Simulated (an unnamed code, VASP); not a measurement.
# Fe: VASP beside the unnamed code, part 2 of 2

Aim: how closely do two programs agree when they are given the same cell, functional and k mesh?

VASP 6.6.1 and the unnamed code.

So far: Starting point; VASP: relaxation of cell and atoms, PBEsol.

**3. The unnamed code: relaxation of cell and atoms, PBEsol**

Level of this step: the unnamed code beside VASP: Kohn-Sham DFT, plane waves, PBEsol (unnamed code).

The unnamed code runs on its default PAW (the set named soft_2) files.

The same cell, functional, mesh and smearing now go to the unnamed code, which takes its cutoff from its data sets.

File input.yaml:

```yaml
crystal:
  lattice:
    - [-1.3911892648, 1.3911892648, 1.3911892648]
    - [1.3911892648, -1.3911892648, 1.3911892648]
    - [1.3911892648, 1.3911892648, -1.3911892648]
  atoms:
    - { symbol: Fe, position: [0.0, 0.0, 0.0], spin: 3.0 }
hamiltonian:
  xc: pbesol
  pseudopotentials: { kind: paw }
magnetization:
  spin_polarized: true
kpoints:
  mp_grid: { grid: [16, 16, 16] }
scf:
  occupations: { method: methfessel_paxton, width: 0.15 }
relax:
  f_tol: 0.01
  max_steps: 60
  cell: { stress_tol: 0.05 }
output:
  forces: true
  stress: true
  write_density: true
  write_potential: true
  elf: true
  volumetric_format: npy
```

Run with:

```bash
> dft run input.yaml --threads 4 --pin off --max-ram 9216MiB --backend cpu --events-out ev --progress --plain --runs-dir out
```

Numbers of over 12 decimals in the logs are rounded to 6 here.

What it wrote:

```text
Engine: dft, aarch64-unknown-linux-gnu
Pseudopotentials: kind: paw
Pseudopotential: Fe, paw, valence charge 16, recommended cutoff 420 eV (normal), Fe.paw
Functional definition: PBEsol
  exchange = pbesol_x
  correlation = pbesol_c
Crystal: 1 atoms, lattice volume = 10.770 Å³
Basis set: ecut = 420 eV, 201 PW (Γ), exchange–correlation on 36×36×36 points (8 copies of the dense FFT grid, shifted against one another)
Bands: 14, of which v1, the nominal top of the filled ones, is band 8 counted from 1 (7 counted from 0)
Symmetry: 48 space group operations
Space group: Im-3m (ITA 229), of the structure as read, at distance tolerance 2.2e-5 Å
Magnetic group: BNS 229.140 (UNI 1642), of the structure as read, at distance tolerance 2.2e-5 Å
k-points: 145 of 4096
Non-local potential: Fe, projectors of the file, l = 0: 3, l = 1: 2, l = 2: 3, l = 3: 1
PAW form: soft (Blöchl's): semilocal exchange-correlation on the pseudo side does not see the compensation charge
PAW frozen core: Fe, regenerated for the run's functional, and the local potential with it (the file was generated under x = pbe(κ = 0.804, μ = 0.219515), c = pbe(β = 0.066725))
PAW one-centre angular grid: Fe, 590 points (default); XC on 64 Gauss nodes
Initial density: superposition of atomic densities (chi_scale 0.1, normalization cell)
Starting moments: Σ|m| = 3 μB on 1 of 1 site
Initial wavefunctions: pseudopotential atomic-orbital guess
Functional: x = pbesol(κ = 0.804, μ = 0.123457), c = pbesol(β = 0.046)
SCF iter   1: F=—  HF=-4448.771894 eV  |F-HF|=—  |Δ(HF+E_count)|=         —  Δρ=1.08e-1 (↑1.08e-1 ↓7.05e-2)  dr2=1.94e0  dr2_m=1.44e-1  M=2.412 μB ∫|m|=2.455 μB  β_m=0.30  ethr=3.10e-3  ⟨swp⟩=4.8  Hψ=19645  notcnv=0
Mixer restart at iter 1: flushing history
preconditioner: auto → none  [metal: Δε(μ)=0.021 eV  Ē_g=15.264 eV  σ=0.150 eV  W_gap=0.08  n_scr=0 (ndim 8)  ℏωp=32.0 eV  f_vac=0.000  D(μ)=0.88/eV (n_scr^D=12)]
SCF iter   2: F=—  HF=-4448.056400 eV  |F-HF|=—  |Δ(HF+E_count)|=   7.15e-1  Δρ=2.37e-2 (↑2.37e-2 ↓2.22e-2)  dr2=2.69e-2  dr2_m=3.57e-2  M=2.472 μB ∫|m|=2.539 μB  β_m=0.29  ethr=3.10e-3  ⟨swp⟩=3.4  Hψ=10283  notcnv=0  defer=347
SCF iter   3: F=—  HF=-4448.453402 eV  |F-HF|=—  |Δ(HF+E_count)|=         —  Δρ=4.95e-2 (↑4.95e-2 ↓4.84e-2)  dr2=3.59e-3  dr2_m=2.34e-1  M=2.148 μB ∫|m|=2.204 μB  β_m=0.29  ethr=1.68e-4  ⟨swp⟩=2.2  Hψ=7925  notcnv=0  defer=348
Mixer restart at iter 3: flushing history
SCF iter   4: F=—  HF=-4448.591086 eV  |F-HF|=—  |Δ(HF+E_count)|=   1.38e-1  Δρ=3.83e-2 (↑3.20e-2 ↓3.83e-2)  dr2=3.73e-3  dr2_m=1.21e-1  M=2.136 μB ∫|m|=2.199 μB  β_m=0.64  ethr=2.25e-5  ⟨swp⟩=2.5  Hψ=6260  notcnv=0  defer=348
SCF iter   5: F=—  HF=-4448.870262 eV  |F-HF|=—  |Δ(HF+E_count)|=   2.79e-1  Δρ=2.73e-2 (↑2.73e-2 ↓6.46e-3)  dr2=5.11e-2  dr2_m=1.70e-2  M=2.038 μB ∫|m|=2.118 μB  β_m=0.52  ethr=2.25e-5  ⟨swp⟩=3.1  Hψ=8819  notcnv=0  defer=336
SCF iter   6: F=—  HF=-4448.851910 eV  |F-HF|=—  |Δ(HF+E_count)|=   1.84e-2  Δρ=4.83e-3 (↑4.83e-3 ↓2.75e-3)  dr2=4.83e-3  dr2_m=1.63e-4  M=2.078 μB ∫|m|=2.159 μB  β_m=0.62  ethr=2.25e-5  ⟨swp⟩=2.0  Hψ=9604  notcnv=0  defer=349
SCF iter   7: F=—  HF=-4448.851548 eV  |F-HF|=—  |Δ(HF+E_count)|=   3.62e-4  Δρ=8.07e-4 (↑4.78e-4 ↓8.07e-4)  dr2=1.36e-4  dr2_m=4.99e-6  M=2.071 μB ∫|m|=2.153 μB  β_m=0.81  ethr=2.25e-5  ⟨swp⟩=1.2  Hψ=4450  notcnv=0  defer=343
SCF iter   8: F=—  HF=-4448.851589 eV  |F-HF|=—  |Δ(HF+E_count)|=   4.10e-5  Δρ=2.40e-4 (↑2.40e-4 ↓4.25e-5)  dr2=4.64e-6  dr2_m=1.09e-6  M=2.069 μB ∫|m|=2.150 μB  β_m=0.91  ethr=8.47e-7  ⟨swp⟩=2.3  Hψ=5303  notcnv=0  defer=341
SCF iter   9: F=—  HF=-4448.845699 eV  |F-HF|=—  |Δ(HF+E_count)|=         —  Δρ=2.57e-4 (↑2.57e-4 ↓1.01e-4)  dr2=5.34e-7  dr2_m=2.77e-6  M=2.069 μB ∫|m|=2.150 μB  β_m=0.91  ethr=2.90e-8  ⟨swp⟩=2.2  Hψ=5174  notcnv=0  defer=341
Mixer restart at iter 9: flushing history
iteration 9: the input's own smearing fills from here on; a Gaussian of 0.15 eV has filled iterations ahead of it
SCF iter  10: F=—  HF=-4448.845701 eV  |F-HF|=—  |Δ(HF+E_count)|=   2.74e-6  S|Δr|=    0.00e0  Δρ=1.19e-4 (↑1.19e-4 ↓8.87e-5)  dr2=8.35e-8  dr2_m=1.05e-6  M=2.069 μB ∫|m|=2.149 μB  β_m=0.95  ethr=6.25e-10  ⟨swp⟩=5.5  Hψ=20765  notcnv=0
SCF iter  11: F=—  HF=-4448.845702 eV  |F-HF|=—  |Δ(HF+E_count)|=   7.39e-7  S|Δr|=    0.00e0  Δρ=8.17e-5 (↑3.52e-5 ↓8.17e-5)  dr2=8.78e-7  dr2_m=7.16e-8  M=2.069 μB ∫|m|=2.149 μB  β_m=0.94  ethr=5.22e-10  ⟨swp⟩=7.4  Hψ=19494  notcnv=0
SCF iter  12: F=—  HF=-4448.845703 eV  |F-HF|=—  |Δ(HF+E_count)|=   6.28e-7  S|Δr|=    0.00e0  Δρ=1.67e-4 (↑1.67e-4 ↓5.70e-5)  dr2=3.20e-6  dr2_m=3.49e-7  M=2.068 μB ∫|m|=2.149 μB  β_m=0.69  ethr=5.22e-10  ⟨swp⟩=2.6  Hψ=6513  notcnv=0  defer=341  recentre
SCF iter  13: F=-4448.845702 eV  HF=-4448.845702 eV  |F-HF|=1.86e-9  |Δ(HF+E_count)|=   7.59e-7  S|Δr|=    0.00e0  Δρ=7.24e-6 (↑2.66e-6 ↓7.24e-6)  dr2=4.23e-9  dr2_m=9.32e-10  M=2.068 μB ∫|m|=2.149 μB  ethr=5.22e-10  ⟨swp⟩=5.3  Hψ=20899  notcnv=0
SCF 1 converged in 13 iterations: F = -4448.845702 eV  dr2 = 4.23e-9
  greatest PAW one-centre occupation: 1.002 electrons in one spin orbital (limit 2), on the Fe atom at site 0 (counted from 0), in its partial waves of l = 1
relax step   1: F+E_penalty+E_count = -4448.84570205 eV  Δ(F+E_penalty+E_count) = +0.000e0 eV  max|allowed force component| = 0.000e0 eV/Å  Δτ_max = 0.0000 Å  P = +0.701 GPa  Ω = 10.770 Å³  (13 SCF iters, dr2 threshold 1.00e-7 eV, accepted)
[...]
relax step   2: F+E_penalty+E_count = -4448.84574670 eV  Δ(F+E_penalty+E_count) = -4.464e-5 eV  max|allowed force component| = 0.000e0 eV/Å  Δτ_max = 0.0000 Å  P = +0.310 GPa  Ω = 10.788 Å³  energy of the carried Pulay correction = -1.286e-5 eV  (5 SCF iters, dr2 threshold 1.00e-7 eV, accepted)
[...]
relax step   3: F+E_penalty+E_count = -4448.84575056 eV  Δ(F+E_penalty+E_count) = -3.862e-6 eV  max|allowed force component| = 0.000e0 eV/Å  Δτ_max = 0.0000 Å  P = +0.002 GPa  Ω = 10.803 Å³  energy of the carried Pulay correction = -2.310e-5 eV  (5 SCF iters, dr2 threshold 1.00e-7 eV, accepted)
[...]
relax step   4: F+E_penalty+E_count = -4448.84577558 eV  Δ(F+E_penalty+E_count) = -2.502e-5 eV  max|allowed force component| = 0.000e0 eV/Å  Δτ_max = 0.0000 Å  P = +0.004 GPa  Ω = 10.803 Å³  stress off target by 3.69e-3 GPa  SCF on the basis re-selected at this cell (its energy is not comparable with the rows above)  (5 SCF iters)
basis re-selected at this cell: Δ(F+E_penalty+E_count) = -2.502e-5 eV, ΔP = +0.002 GPa vs the last step (what re-selecting the basis moved, of the pressure what is left beyond the Pulay correction that the steps carried, after the strain that the cell walked since its last selection, with what the two solves' SCF thresholds leave and, on support functions, any second-order correction that the steps lacked; it is no measure of the basis error at this ecutwfc). This SCF's stress stands 3.69e-3 GPa from its target on what of the cell is left free (relax.cell.stress_tol is 5.00e-2 GPa) and its largest allowed force component is 0.00e0 eV/Å (relax.f_tol is 1.00e-2 eV/Å): [rest of the remark cut]
SCF converged after 5 iterations
Stability not checked: this state was not tested for a lower state beside it, because cold or Methfessel-Paxton smearing, or corrected tetrahedra, fill the levels in a way that the test cannot read (fill_not_monotonic; see scf.lower_state_search)
Magnetization: 2.0731 μB (9.0365 up, 6.9635 down)
Absolute magnetization: 2.1544 μB (∫|ρ↑−ρ↓|, with the PAW one-centre terms)
Spin contamination: 0.0272 ħ² per cell (⟨S²⟩ above its minimum at these occupations)
Per-site moments (μB) at R_I (Å): [(2.097950, 0.994973)]
Free energy (F): -4448.845776 eV
Harris-Foulkes:  -4448.845776 eV  (|F-HF|=1.82e-12)
Internal energy: -4448.845036 eV  (E = F + TS)
E sigma→0 (E₀):  -4448.845591 eV
Entropy (-TS):   -0.000740 eV (-0.740 meV/atom)
Fermi energy:    19.600639 eV
--- Per-component energies (eV) ---
  E_band       = -195.701099
  E_kinetic    = 352.318456
  E_local      = -2001.429533  (includes V_loc(G=0)·N_el)
  E_nonlocal   = 218.895197
  E_hartree    = 841.756871
  E_xc         = -117.765361
  E_vxc        = -152.293519  (∫ρ·V_xc dr)
  E_paw        = -1334.475477  (= ΣΔE_a)
  E_vpaw       = -296.706338  (= ΣTr[D̂ρ^β])
  E_aug_tail   = 0.000774  (compensation charges beyond the density's cutoff)
  E_ewald      = -2408.325165
  E_core_change = 0.179202  (= ΣΔE_core)
  E_smearing   = -0.000740  (= −TS)
  E_closure    = 0.000000  (closes the sum)
  Σ components = -4448.845776   (vs F -4448.845776, Δ=0.00e0)
--- Forces (eV/Å), atoms counted from 1 ---
  atom   1  Fe    -0.00000000     0.00000000    -0.00000000
  max |Σ_I F_I| component: 3.45e-31 eV/Å
--- Stress (GPa, compression-positive) ---
        0.003689       0.000000       0.000000
        0.000000       0.003689      -0.000000
        0.000000       0.000000       0.003689
  P = ⅓ Tr σ = 0.0037 GPa (0.037 kbar)
--- Band table (eV; the first three rows and the last of 290) ---
  k-point 0 ↑: bands = [... 4 lower, 10.6444, 17.1625, 17.1625, 17.1625, 18.5293, 18.5293, 44.2446, 44.2446, ... 2 higher]
  k-point 1 ↑: bands = [... 4 lower, 10.8137, 17.1134, 17.1579, 17.2573, 18.4795, 18.5332, 43.3561, 44.0633, ... 2 higher]
  k-point 2 ↑: bands = [... 4 lower, 11.3078, 16.9752, 17.1256, 17.5331, 18.3732, 18.5462, 41.2592, 43.3680, ... 2 higher]
  k-point 144 ↓: bands = [... 4 lower, 16.0838, 16.0838, 21.8895, 21.8895, 21.8895, 30.0033, 30.0033, 30.0033, ... 2 higher]
--- Relaxed structure (3 steps of the walk, 3 accepted, 1 SCFs on fresh bases) ---
  F+E_penalty+E_count = -4448.84577558 eV   max|allowed force component| = 0.000e0 eV/Å   (the final SCF, on the basis selected at the relaxed cell)
  cell:  # Å, volume = 10.8029 Å³
    - [-1.392601, 1.392601, 1.392601]
    - [1.392601, -1.392601, 1.392601]
    - [1.392601, 1.392601, -1.392601]
  atoms:
    - { symbol: Fe, position: [0.0, 0.0, 0.0] }
```

The job ended after 5.6 s (4 threads of Arm Neoverse V1, shared host; peak memory 0.42 GiB).

**4. Differences**

Known differences besides the PAW data sets themselves: both relaxations stop at a tolerance, which leaves soft axes loose, and VASP keeps its plane-wave basis; the data sets hold 16 valence electrons in the unnamed code (default PAW (the set named soft_2) files) and 8 in VASP; the cutoff is 420 eV in the unnamed code and 350 eV in VASP; the unnamed code makes its cores anew for this functional, VASP keeps those of its PBE data sets; the unnamed code adds a Pulay correction to the stress that steers its cell, VASP none; site moments are counted in spheres of each program's own size. Total energies have different zeros and are not compared.

The two programs side by side:

```csv
quantity,unnamed code,VASP,difference
volume (Å³),10.80,10.77,+0.30 %
"edge a after relaxation, in the typed setting (Å)",2.412,2.410,+0.10 %
total moment (μB),2.07,2.08,-0.01
moment on Fe1 (μB),2.10,2.06,+0.03
```

The walks stopped with 0.00 GPa left in the unnamed code and 0.11 GPa in VASP; each walk ends within a tolerance, so the volume difference is uncertain by about these residues over the bulk modulus, most in soft cells.

**5. Outcome**

```
difference in volume (relaxation of cell and atoms, PBEsol) : 0.30 %
```

**Reading.** The difference in volume is 0.30 % (relaxation of cell and atoms, PBEsol), within the 1.2 % picked in this series as the mark of a large difference, as far as the stopping tolerances let one tell. How closely two codes agree says nothing of how well the functional describes the real material.

[Lines on the potential files, build, host, timing and source positions are cut from VASP's logs without a mark.]

[Logs are printed without paths, hosts, clocks, repeated set-up lines and the standing remarks that a program may print on its own settings, such as how far it seeks lower states.]

[Hosts, paths, dates, database ids (printed as entryN), source tags and the programs' standing remarks are cut or masked in the printed files.]
